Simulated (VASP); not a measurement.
# NbSeS in VASP: a series of runs, part 2 of 2

VASP 6.6.1. The steps go on from the part before.

### Step 4. Single point, PBE+D3(BJ) (the clean substrate in the cell of the map)

Contents of INCAR:

```
SYSTEM = NbSeS
PREC     = Accurate       ! precision mode
ENCUT    = 520            ! plane-wave cutoff, eV
EDIFF    = 1E-6           ! SCF threshold, eV
ISMEAR   = 0              ! smearing method
SIGMA    = 0.1            ! smearing width, eV
LREAL    = .FALSE.        ! projectors in reciprocal space
LASPH    = .TRUE.         ! aspherical terms in the spheres
NELM     = 80             ! most SCF steps
ALGO     = Normal         ! electronic algorithm
ISIF     = 2              ! what is computed and relaxed
LWAVE    = .FALSE.        ! write WAVECAR
LCHARG   = .FALSE.        ! write CHGCAR
LDIPOL   = .TRUE.       
IDIPOL   = 3            
DIPOL    = 0.5 0.5 0.280
GGA      = PE             ! functional
IVDW     = 12             ! dispersion correction
NBANDS   = 20             ! bands
```

Contents of KPOINTS:

```
Automatic mesh
0
G
  9 9 1
  0 0 0
```

Contents of POSCAR:

```
NbSeS
1.0
    3.3773692121      0.0000000000      0.0000000000
   -1.6886846060      2.9248875357      0.0000000000
    0.0000000000      0.0000000000     20.2427109261
Nb S Se
1 1 1
Direct
    0.0000000000      0.0000000000      0.2833078999
    0.3333333333      0.6666666667      0.3577935264
    0.3333333333      0.6666666667      0.1976019919
```

Started as:

```
cat potpaw_PBE.64/Nb_sv/POTCAR potpaw_PBE.64/S/POTCAR potpaw_PBE.64/Se/POTCAR > POTCAR
mpirun -np 1 vasp_std > vasp.out
```

Wall time 1.9 min (1 thread of Intel Xeon Platinum 8259CL at 2.50GHz (Skylake/Cascade Lake), shared host); peak memory 0.37 GiB.

The run converged. Its results:

```yaml
Free_energy: -21.6869 eV
Largest_force: 0.046 eV/Å
Band_gap_on_the_k_mesh: none (metal or under the smearing width)
Dispersion_energy_per_atom: -0.321 eV
```

Forces in eV/Å, atoms in the order of the input:
```
Nb   0.000  0.000  0.024
S    0.000  0.000 -0.046
Se   0.000  0.000  0.023
```

Levels at points of the mesh, in eV from the Fermi level:
| k point | band 9 | band 10 | band 11 | band 12 | band 13 | band 14 | band 15 | band 16 |
| --- | --- | --- | --- | --- | --- | --- | --- | --- |
| (0.00, 0.00, 0.00) | -2.30 | -1.52 | -0.83 | -0.83 | 0.78 | 3.03 | 3.03 | 3.24 |

### Step 5. Single point, PBE+D3(BJ)

This run uses another cell than the first one, of 105.37 Å³/atom, 1.003 times its volume.

Contents of INCAR:

```
ALGO     = Fast           # electronic algorithm
DIPOL    = 0.5 0.5 0.500
EDIFF    = 1E-7           # SCF threshold, eV
ENCUT    = 520            # plane-wave cutoff, eV
GGA      = PE             # functional
IDIPOL   = 3            
ISIF     = 2              # what is computed and relaxed
ISMEAR   = 0              # smearing method
IVDW     = 12             # dispersion correction
LASPH    = T              # aspherical terms in the spheres
LCHARG   = T              # write CHGCAR
LDIPOL   = T            
LELF     = T              # ELF
LREAL    = F              # projectors in reciprocal space
LVACPOTAV= T            
LVHAR    = T            
LWAVE    = F              # write WAVECAR
NBANDS   = 20             # bands
NELM     = 80             # most SCF steps
PREC     = Accurate       # precision mode
SIGMA    = 0.1            # smearing width, eV
```

Contents of KPOINTS:

```
k-points
0
Gamma
  15 15 1
```

Contents of POSCAR:

```
NbSeS
1.0
    3.3773692121      0.0000000000      0.0000000000
   -1.6886846060      2.9248875357      0.0000000000
    0.0000000000      0.0000000000     32.0000000000
Nb S Se
1 1 1
Direct
    0.0000000000      0.0000000000      0.5023659262
    0.3333333333      0.6666666667      0.5494843951
    0.3333333333      0.6666666667      0.4481496787
```

Potentials or basis: VASP PAW PBE potentials, release 64 (Nb_sv, S, Se).

Started as:

```
cat potpaw_PBE.64/Nb_sv/POTCAR potpaw_PBE.64/S/POTCAR potpaw_PBE.64/Se/POTCAR > POTCAR
mpirun -np 1 vasp_std > vasp.out
```

OUTCAR:

```text
EDIFF = 1E-7
   ENCUT = 520
   GGA = PE
   ISIF = 2
   ISMEAR = 0
   IVDW = 12
   LASPH = T
   LREAL = F
   NELM = 80
   PREC = Accurate
 IVDW          = 12

 ion  position               nearest neighbor table
   1  0.000  0.000  0.502-   2 2.46   2 2.46   2 2.46   3 2.61   3 2.61   3 2.61
   2  0.333  0.667  0.549-   1 2.46   1 2.46   1 2.46
   3  0.333  0.667  0.448-   1 2.61   1 2.61   1 2.61

  LATTYP: Found a hexagonal cell.
 ALAT       =     3.3773692121
 C/A-ratio  =     9.4748302570

  Lattice vectors:

[... 753 lines left out ...]

  FORCE on cell =-STRESS in cart. coord.  units (eV):
  Direction    XX          YY          ZZ          XY          YZ          ZX
  --------------------------------------------------------------------------------------
  -------------------------------------------------------------------------------------
  Total      -0.07555    -0.07555    -0.05941    -0.00000     0.00000    -0.00000
  in kB      -0.38291    -0.38291    -0.30111    -0.00000     0.00000    -0.00000
  external pressure =       -0.36 kB  Pullay stress =        0.00 kB

 VOLUME and BASIS-vectors are now :
 -----------------------------------------------------------------------------
  energy-cutoff  :      520.00
  volume of cell :      316.11
      direct lattice vectors                 reciprocal lattice vectors
     3.377369212  0.000000000  0.000000000     0.296088446  0.170946744  0.000000000
    -1.688684606  2.924887536  0.000000000     0.000000000  0.341893487  0.000000000
     0.000000000  0.000000000 32.000000000     0.000000000  0.000000000  0.031250000

 POSITION                                       TOTAL-FORCE (eV/Angst)
 -----------------------------------------------------------------------------------
      0.00000      0.00000     16.07571        -0.000000     -0.000000      0.022891
     -0.00000      1.94993     17.58350         0.000000      0.000000     -0.024082
     -0.00000      1.94993     14.34079         0.000000      0.000000      0.001191
 -----------------------------------------------------------------------------------
    total drift:                                0.000000     -0.000000     -0.000002

  FREE ENERGIE OF THE ION-ELECTRON SYSTEM (eV)
  ---------------------------------------------------
  free  energy   TOTEN  =       -21.6827667775 eV

  energy  without entropy=      -21.6684118471  energy(sigma->0) =      -21.67558931

 vacuum level on the upper side and lower side of the slab         2.383         2.160
```

stdout:

```text
POSCAR found type information on POSCAR NbS Se
 POSCAR found :  3 types and       3 ions
 scaLAPACK will be used
 LDA part: xc-table for (Slater+PW92), standard interpolation
 POSCAR, INCAR and KPOINTS ok, starting setup
 FFT: planning ... GRIDC
 FFT: planning ... GRID_SOFT
 FFT: planning ... GRID
 WAVECAR not read
 entering main loop
WARNING in EDDRMM: call to ZHEGV failed, returncode =   8  4      8
WARNING in EDDRMM: call to ZHEGV failed, returncode =   6  3     12
 num prob WARNING in EDDRMM: call to ZHEGV failed, returncode =   8  4     10
 num prob RMM:  24    -0.207213043353E+02   -0.10978E-05   -0.45891E-06  1510   0.810E-03    0.129E-03
 num prob  num prob WARNING in EDDRMM: call to ZHEGV failed, returncode =   6  3     14
 num prob  num prob RMM:  25    -0.207213049870E+02   -0.65169E-06   -0.26246E-06  1408   0.639E-03    0.112E-03
 num prob WARNING in EDDRMM: call to ZHEGV failed, returncode =   6  3     13
 num prob  num prob  num prob RMM:  26    -0.207213052688E+02   -0.28181E-06   -0.16550E-06  1359   0.522E-03    0.120E-03
 num prob  num prob  num prob  num prob  num prob  num prob  num prob  num prob  num prob WARNING in EDDRMM: call to ZHEGV failed, returncode =   8  4     19
 num prob  num prob  num prob  num prob RMM:  28    -0.207213062511E+02   -0.84732E-06   -0.67420E-07  1313   0.410E-03    0.403E-04
 num prob  num prob  num prob  num prob  num prob  num prob WARNING in EDDRMM: call to ZHEGV failed, returncode =   8  4     15
 num prob  num prob  num prob  num prob  num prob RMM:  29    -0.207213063996E+02   -0.14850E-06   -0.40734E-07  1183   0.323E-03    0.220E-04
 num prob  num prob  num prob  num prob RMM:  30    -0.207213064400E+02   -0.40404E-07   -0.27851E-07  1150   0.266E-03
```

Wall time 9.8 min (1 thread of Intel Xeon Platinum 8259CL at 2.50GHz (Skylake/Cascade Lake), shared host); peak memory 0.54 GiB.

What came out:

* Free energy: -21.6828 eV
* Largest force: 0.024 eV/Å
* Band gap on the k mesh: none (metal or under the smearing width)
* Dispersion energy per atom: -0.320 eV
* Work function of the upper face: 5.82 eV
* Work function of the lower face: 5.60 eV

Forces on the atoms (eV/Å):
```
Nb   0.000  0.000  0.023
S    0.000  0.000 -0.024
Se   0.000  0.000  0.001
```

### Step 6. Summary

```tsv
cell	k mesh	gap on the mesh (eV)	largest force (eV/Å)	work function (eV)
the lower layer alone in the bilayer's cell	12 × 12 × 1	none	0.02	5.82
P3m1, 105.08 Å³/atom	6 × 6 × 1	none	0.03	-
the clean substrate in the cell of the map	9 × 9 × 1	none	0.05	-
P3m1, 105.37 Å³/atom	15 × 15 × 1	none	0.02	5.82
```

Alike in all rows: task single point; level PBE+D3(BJ); potentials or basis VASP PAW PBE potentials, release 64 (Nb_sv, S, Se); no spin polarisation; cutoff (eV) 520; smearing gaussian 0.1 eV.

Absolute energies hang on the potentials; compare differences alone.
